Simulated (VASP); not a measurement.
All values below come from PBE GGA, VASP's PBE PAW potentials (set 64) (plane waves; VASP).

Input for VASP

POSCAR:
```
KI
1
    0.0000000000     3.5930911977     3.5751257417
    3.5930911977     0.0000000000     3.5751257417
    3.5930911977     3.5930911977     0.0000000000
K I
1 1
Direct
  0.0000000000   0.0000000000   0.0000000000
  0.5000000000   0.5000000000   0.5000000000
```

**KPOINTS**
```
Automatic mesh
0
Gamma
6 6 6
0 0 0
```

INCAR:
```
SYSTEM=KI
PREC=Accurate; ENCUT=480; LREAL=.FALSE.
LASPH=.TRUE.
EDIFF=1E-7; NELM=100; ALGO=Normal
LMAXMIX=4
ISMEAR=0; SIGMA=0.05
GGA=PE
ISIF=2
LWAVE=.FALSE.; LCHARG=.FALSE.
```

POTCAR, in this order: K_sv I (PBE.64 set). Program: vasp_std.

The resulting files:

### OUTCAR
```
 ion  position               nearest neighbor table
   1  0.000  0.000  0.000-   2 3.58   2 3.58   2 3.59   2 3.59   2 3.59   2 3.59
   2  0.500  0.500  0.500-   1 3.58   1 3.58   1 3.59   1 3.59   1 3.59   1 3.59
  LATTYP: Found a body centered tetragonal cell.
 ALAT       =     5.0813983026
 C/A-ratio  =     1.4071424946
 Subroutine PRICEL returns:
 Original cell was already a primitive cell.
 Subroutine GETGRP returns: Found 16 space group operations
The static configuration has the point symmetry D_4h.
The dynamic configuration has the point symmetry D_4h.
 Subroutine INISYM returns: Found 16 space group operations
 Subroutine IBZKPT returns following result:
 Found     30 irreducible k-points:

 Following reciprocal coordinates:
            Coordinates               Weight
  0.000000  0.000000  0.000000      1.000000
  0.166667  0.000000  0.000000      8.000000
  0.333333  0.000000  0.000000      8.000000
  0.500000  0.000000  0.000000      4.000000
  0.166667  0.166667  0.000000      2.000000
  0.333333  0.166667  0.000000      8.000000
  0.500000  0.166667  0.000000      8.000000
 -0.333333  0.166667  0.000000      8.000000
 -0.166667  0.166667  0.000000      4.000000
  0.333333  0.333333  0.000000      2.000000
  0.500000  0.333333  0.000000      8.000000
 -0.333333  0.333333  0.000000      4.000000
  0.500000  0.500000  0.000000      1.000000
  0.166667  0.000000  0.166667      4.000000
  0.333333  0.000000  0.166667     16.000000
  0.500000  0.000000  0.166667     16.000000
 -0.333333  0.000000  0.166667     16.000000
 -0.166667 -0.000000  0.166667      8.000000
  0.500000  0.333333  0.166667      8.000000
 -0.333333  0.333333  0.166667     16.000000
 -0.166667  0.333333  0.166667      8.000000
 -0.333333  0.500000  0.166667      4.000000
  0.333333  0.000000  0.333333      4.000000
...
```

**OSZICAR**
```
       N       E                     dE             d eps       ncg     rms          rms(c)
DAV:   1     0.912893305657E+02    0.91289E+02   -0.63477E+03   720   0.106E+03
DAV:   2     0.461140196369E+00   -0.90828E+02   -0.84846E+02   848   0.242E+02
DAV:   3    -0.535101912906E+01   -0.58122E+01   -0.57855E+01   960   0.566E+01
DAV:   4    -0.565314480752E+01   -0.30213E+00   -0.30186E+00  1312   0.112E+01
DAV:   5    -0.565411717552E+01   -0.97237E-03   -0.97233E-03   944   0.700E-01    0.282E+00
DAV:   6    -0.556374923958E+01    0.90368E-01   -0.13131E-01   860   0.220E+00    0.205E+00
DAV:   7    -0.555793208373E+01    0.58172E-02   -0.13615E-01   896   0.204E+00    0.802E-01
DAV:   8    -0.556403181853E+01   -0.60997E-02   -0.14628E-02   944   0.879E-01    0.106E-01
DAV:   9    -0.556460132513E+01   -0.56951E-03   -0.11865E-03   932   0.219E-01    0.680E-02
DAV:  10    -0.556477948205E+01   -0.17816E-03   -0.18459E-04   888   0.953E-02    0.173E-02
DAV:  11    -0.556479635473E+01   -0.16873E-04   -0.34496E-05   912   0.368E-02    0.126E-02
DAV:  12    -0.556479780619E+01   -0.14515E-05   -0.44151E-06   868   0.167E-02    0.101E-02
DAV:  13    -0.556479823716E+01   -0.43097E-06   -0.11854E-06   920   0.670E-03    0.318E-03
DAV:  14    -0.556479810872E+01    0.12844E-06   -0.54388E-08   672   0.214E-03    0.286E-04
DAV:  15    -0.556479812584E+01   -0.17119E-07   -0.12182E-08   636   0.102E-03
   1 F= -.55647981E+01 E0= -.55647981E+01  d E =-.163107E-13
```

File OUTCAR:
```
------------------------ aborting loop because EDIFF is reached ----------------------------------------
  FORCE on cell =-STRESS in cart. coord.  units (eV):
  Direction    XX          YY          ZZ          XY          YZ          ZX
  --------------------------------------------------------------------------------------
  Total        0.0128954      0.0128954      0.0738624      0.0000000     -0.0000000      0.0000000
  in kB        0.2238134      0.2238134      1.2819658      0.0000000     -0.0000000      0.0000000
  external PRESSURE =       0.5765309 kB  Pullay stress =       0.0000000 kB
  volume of cell :       92.31
      direct lattice vectors                 reciprocal lattice vectors
     0.000000000  3.593091198  3.575125742    -0.139155945  0.139155945  0.139855221
     3.593091198  0.000000000  3.575125742     0.139155945 -0.139155945  0.139855221
     3.593091198  3.593091198  0.000000000     0.139155945  0.139155945 -0.139855221
  FREE ENERGIE OF THE ION-ELECTRON SYSTEM (eV)
  ---------------------------------------------------
  free  energy   TOTEN  =        -5.5647981258 eV

  energy  without entropy=       -5.5647981258  energy(sigma->0) =       -5.56479813
```
(Selected blocks of OUTCAR.)

The compound is KI in the rock salt structure. This cell was strained or had an atom moved on purpose.
